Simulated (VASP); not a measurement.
# W2NO2 in VASP: a series of runs, part 2 of 2

VASP 6.6.1.

### 4 Single point, PBE+D3(BJ)

File INCAR:

```
  PREC = Accurate
  ENCUT = 520
  EDIFF = 1E-6
  ISMEAR = 0
  SIGMA = 0.1
  LREAL = F
  LASPH = T
  NELM = 100
  ALGO = Fast
  ISIF = 2
  LWAVE = F
  LCHARG = F
  LDIPOL = T
  IDIPOL = 3
  DIPOL = 0.5 0.5 0.500
  GGA = PE
  IVDW = 12
  NBANDS = 30
```

File KPOINTS:

```
regular mesh
0
Gamma
  9 9 1
```

File POSCAR:

```
W2NO2
1.0
    2.8562759698      0.0000000000      0.0000000000
   -1.4281379849      2.4736075501      0.0000000000
    0.0000000000      0.0000000000     34.0000000000
W N O
2 1 2
Direct
    0.3333333333      0.6666666667      0.5422817452
    0.6666666667      0.3333333333      0.4577182548
    0.0000000000      0.0000000000      0.5000000000
    0.0000000000      0.0000000000      0.5778652411
    0.0000000000      0.0000000000      0.4221347589
```

Potentials or basis: VASP PAW PBE potentials, release 64 (W_sv, N, O).

The run is started by

```
> cat potpaw_PBE.64/W_sv/POTCAR potpaw_PBE.64/N/POTCAR potpaw_PBE.64/O/POTCAR > POTCAR
> mpirun -np 1 vasp_std > vasp.out
```

OUTCAR:

```text
PREC = Accurate
   ENCUT = 520
   EDIFF = 1E-6
   ISMEAR = 0
   LREAL = F
   LASPH = T
   NELM = 100
   ISIF = 2
   GGA = PE
   IVDW = 12
 IVDW          = 12

 ion  position               nearest neighbor table
   1  0.333  0.667  0.542-   4 2.05   4 2.05   4 2.05   3 2.19   3 2.19   3 2.19   2 3.31   2 3.31
                             2 3.31
   2  0.667  0.333  0.458-   5 2.05   5 2.05   5 2.05   3 2.19   3 2.19   3 2.19   1 3.31   1 3.31
                             1 3.31
   3  0.000  0.000  0.500-   1 2.19   2 2.19   2 2.19   1 2.19   2 2.19   1 2.19
   4  0.000  0.000  0.578-   1 2.05   1 2.05   1 2.05
   5  0.000  0.000  0.422-   2 2.05   2 2.05   2 2.05

  LATTYP: Found a hexagonal cell.
 ALAT       =     2.8562759698
 C/A-ratio  =    11.9036116816

  Lattice vectors:

 A1 = (   2.8562759698,   0.0000000000,   0.0000000000)
 A2 = (  -1.4281379849,   2.4736075501,   0.0000000000)
 A3 = (   0.0000000000,   0.0000000000,  34.0000000000)

Analysis of symmetry for initial positions (statically):
=====================================================================
 Subroutine PRICEL returns:
 Original cell was already a primitive cell.

 Routine SETGRP: Setting up the symmetry group for a
 hexagonal supercell.

 Subroutine GETGRP returns: Found 12 space group operations
 (whereof 12 operations were pure point group operations)
 out of a pool of 24 trial point group operations.

The static configuration has the point symmetry D_3d.

Analysis of symmetry for dynamics (positions and initial velocities):
=====================================================================
 Subroutine PRICEL returns:
 Original cell was already a primitive cell.

 Routine SETGRP: Setting up the symmetry group for a
 hexagonal supercell.

 Subroutine GETGRP returns: Found 12 space group operations
 (whereof 12 operations were pure point group operations)
 out of a pool of 24 trial point group operations.

The dynamic configuration has the point symmetry D_3d.

 Subroutine INISYM returns: Found 12 space group operations
 (whereof 12 operations are pure point group operations),
 and found     1 'primitive' translations

----------------------------------------------------------------------------------------

                                     Primitive cell

  volume of cell :     240.2204

  direct lattice vectors                    reciprocal lattice vectors
     2.856275970  0.000000000  0.000000000     0.350106226  0.202133924  0.000000000
    -1.428137985  2.473607550  0.000000000     0.000000000  0.404267848  0.000000000
     0.000000000  0.000000000 34.000000000     0.000000000  0.000000000  0.029411765

  length of vectors
     2.856275970  2.856275970 34.000000000     0.404267848  0.404267848  0.029411765

  position of ions in fractional coordinates (direct lattice)
     0.333333333  0.666666667  0.542281745
     0.666666667  0.333333333  0.457718255
     0.000000000  0.000000000  0.500000000
     0.000000000  0.000000000  0.577865241
     0.000000000  0.000000000  0.422134759

  ion indices of the primitive-cell ions
   primitive index   ion index
                 1           1
                 2           2
                 3           3
                 4           4
                 5           5

[... 40 lines left out ...]
   k-points           NKPTS =     12   k-points in BZ     NKDIM =     12   number of bands    NBANDS=     30
   number of dos      NEDOS =    301   number of ions     NIONS =      5
   total plane-waves  NPLWV = 147456
   dimension x,y,z NGX =    24 NGY =   24 NGZ =  256
   dimension x,y,z NGXF=    48 NGYF=   48 NGZF=  512
   ions per type =               2   1   2
   NGX,Y,Z   is equivalent  to a cutoff of  13.97, 13.97, 12.52 a.u.
   NGXF,Y,Z  is equivalent  to a cutoff of  27.94, 27.94, 25.03 a.u.
 SYSTEM =  unknown system
   PREC   = accura    normal or accurate (medium, high low for compatibility)
   ISTART =      0    job   : 0-new  1-cont  2-samecut
   ICHARG =      2    charge: 1-file 2-atom 10-const
   ISPIN  =      1    spin polarized calculation?
   LNONCOLLINEAR =      F non collinear calculations
   LSORBIT =      F    spin-orbit coupling
   LASPH  =      T    aspherical Exc in radial PAW
   ENCUT  =  520.0 eV  38.22 Ry    6.18 a.u.   5.31  5.31 63.22*2*pi/ulx,y,z
   NELM   =    100;   NELMIN=  2; NELMDL= -5     # of ELM steps
   EDIFF  = 0.1E-05   stopping-criterion for ELM
   LREAL  =      F    real-space projection
   EDIFFG = 0.1E-04   stopping-criterion for IOM
   NSW    =      0    number of steps for IOM
   IBRION =     -1    ionic relax: 0-MD 1-quasi-New 2-CG
   NFREE  =      0    steps in history (QN), initial steepest desc. (CG)
   ISIF   =      2    stress and relaxation
   ISYM   =      2    0-nonsym 1-usesym 2-fastsym
   POTIM  = 0.5000    time-step for ionic-motion
   TEBEG  =    0.0;   TEEND  =   0.0 temperature during run
   PSTRESS=    0.0 pullay stress
   NELECT =      45.0000    total number of electrons
   NUPDOWN=      -1.0000    fix difference up-down
   EMIN   =  10.00;   EMAX   =-10.00  energy-range for DOS
   EFERMI =   0.00;   METHOD = LEGACY
   ISMEAR =     0;   SIGMA  =   0.10  broadening in eV -4-tet -1-fermi 0-gaus
   EFERMI_NEDOS =   21; number of points for ismear=-14 and -15
   IALGO  =     68    algorithm
   IMIX   =      4    mixing-type and parameters
     AMIX     =   0.40;   BMIX     =  1.00
     AMIX_MAG =   1.60;   BMIX_MAG =  1.00
  volume/ion in A,a.u.               =      48.04       324.22
  Fermi-wavevector in a.u.,A,eV,Ry     =   0.936718  1.770141 11.938314  0.877441
  Thomas-Fermi vector in A             =   2.063756
   LORBIT       =      0    0 simple, 1 ext, 2 COOP (PROOUT), +10 PAW based schemes
   GGA     = PE    functional components
   LHFCALC =     F    Hartree Fock is set to
   AEXX    =    0.0000 exact exchange contribution
   IVDW    =    12    specifies the selected vdW correction
   LEPSILON=     F    determine dielectric tensor
   LRPA    =     F    only Hartree local field effects (RPA)
 non-spin polarized calculation
 RMM-DIIS sequential band-by-band and
 Gauss-broadening in eV      SIGMA  =   0.10
  energy-cutoff  :      520.00
  volume of cell :      240.22
 maximum number of plane-waves:      6515
 NGX is ok and might be reduce to    24
   NGX = 11   NGY = 11   NGZ =127

 dipolmoment           0.000000      0.000000     -0.000000 electrons x Angstroem

 number of electron      44.9999994 magnetization

 dipolmoment           0.000000      0.000000      0.000000 electrons x Angstroem

 Free energy of the ion-electron system (eV)
  ---------------------------------------------------
  ext. energy  EPLUGINS =         0.00000000
  ---------------------------------------------------
  free energy    TOTEN  =       -49.42609572 eV

  energy without entropy =      -49.41101395  energy(sigma->0) =      -49.41855484

 E-fermi :  -1.7077     XC(G=0):  -3.1324

 val. band max:       -1.7396175705   @ k =   0.1111   0.1111   0.0000
 cond. band min:      -1.7020201152   @ k =   0.2222   0.1111   0.0000
 fundamental gap:      0.0375974553
 Fermi energy:        -1.7077216887

 k-point     1 :       0.0000    0.0000    0.0000
  band No.  band energies     occupation
      1     -78.0430      2.00000
      2     -78.0353      2.00000
      3     -42.5873      2.00000
      4     -42.3868      2.00000
      5     -41.8192      2.00000
      6     -41.8192      2.00000
[... 385 lines left out ...]
     29       2.0005      0.00000
     30       2.6546      0.00000

------------------------ aborting loop because EDIFF is reached ----------------------------------------

 vacuum level on the upper side and lower side of the slab       (xc-potential included)        -0.007        -0.007

 Edisp (eV)   -1.27168

 E8    (eV) :    -0.5831

  FORCE on cell =-STRESS in cart. coord.  units (eV):
  Direction    XX          YY          ZZ          XY          YZ          ZX
  --------------------------------------------------------------------------------------
  -------------------------------------------------------------------------------------
  Total       0.71315     0.71315     0.65463     0.00000     0.00000    -0.00000
  in kB       4.75647     4.75647     4.36611     0.00000     0.00000    -0.00000
  external pressure =        4.63 kB  Pullay stress =        0.00 kB

 VOLUME and BASIS-vectors are now :
 -----------------------------------------------------------------------------
  energy-cutoff  :      520.00
  volume of cell :      240.22
      direct lattice vectors                 reciprocal lattice vectors
     2.856275970  0.000000000  0.000000000     0.350106226  0.202133924  0.000000000
    -1.428137985  2.473607550  0.000000000     0.000000000  0.404267848  0.000000000
     0.000000000  0.000000000 34.000000000     0.000000000  0.000000000  0.029411765

 POSITION                                       TOTAL-FORCE (eV/Angst)
 -----------------------------------------------------------------------------------
     -0.00000      1.64907     18.43758        -0.000000      0.000000     -0.099416
      1.42814      0.82454     15.56242         0.000000     -0.000000      0.099416
      0.00000      0.00000     17.00000        -0.000000      0.000000     -0.000000
      0.00000      0.00000     19.64742        -0.000000     -0.000000      0.192495
      0.00000      0.00000     14.35258         0.000000      0.000000     -0.192495
 -----------------------------------------------------------------------------------
    total drift:                                0.000000      0.000000      0.000000

  FREE ENERGIE OF THE ION-ELECTRON SYSTEM (eV)
  ---------------------------------------------------
  free  energy   TOTEN  =       -50.6977784796 eV

  energy  without entropy=      -50.6826967069  energy(sigma->0) =      -50.69023759

 vacuum level on the upper side and lower side of the slab         3.430         3.430
```

stdout:

```text
POSCAR found type information on POSCAR W N O
 POSCAR found :  3 types and       5 ions
 scaLAPACK will be used
 LDA part: xc-table for (Slater+PW92), standard interpolation
 POSCAR, INCAR and KPOINTS ok, starting setup
 FFT: planning ... GRIDC
 FFT: planning ... GRID_SOFT
 FFT: planning ... GRID
 WAVECAR not read
 entering main loop
```

Wall time 84 s (1 thread of AMD EPYC 9R45 (Zen 5), shared host); peak memory 0.4 GiB.

What came out:

* Free energy: -50.6978 eV
* Largest force: 0.192 eV/Å
* Band gap on the k mesh: none (metal or under the smearing width)
* Dispersion energy per atom: -0.254 eV

Forces on the atoms (eV/Å):
```
W    0.000  0.000 -0.099
W    0.000  0.000  0.099
N    0.000  0.000  0.000
O    0.000  0.000  0.192
O    0.000  0.000 -0.192
```

Levels at points of the mesh, in eV from the Fermi level:
| k point | band 20 | band 21 | band 22 | band 23 | band 24 | band 25 |
| --- | --- | --- | --- | --- | --- | --- |
| (0.00, 0.00, 0.00) | -4.90 | -2.05 | -1.50 | -1.50 | -1.15 | 1.00 |

Caveat: an odd number of electrons without spin polarisation forces a metal; a magnetic or distorted state may lie lower.

### 5 Summary

```csv
cell,k mesh,further INCAR settings,gap on the mesh (eV),largest force (eV/Å)
"P-3m1, 48.09 Å³/atom",15 × 15 × 1,ALGO = Fast; EDIFF = 1e-07; NBANDS = 30,none,0.19
"P-3m1, 48.04 Å³/atom",15 × 15 × 1,ALGO = Fast; EDIFF = 1e-06; NBANDS = 30,none,0.18
"P-3m1, 48.04 Å³/atom",9 × 9 × 1,ALGO = Fast; EDIFF = 1e-06; NBANDS = 30,none,0.19
```

Alike in all rows: task single point; level PBE+D3(BJ); potentials or basis VASP PAW PBE potentials, release 64 (W_sv, N, O); no spin polarisation; cutoff (eV) 520; smearing gaussian 0.1 eV.

Every run on the cell as given and a fine mesh finds a metal.

Caveats: an odd number of electrons without spin polarisation forces a metal; a magnetic or distorted state may lie lower.

Absolute energies hang on the potentials; compare differences alone.
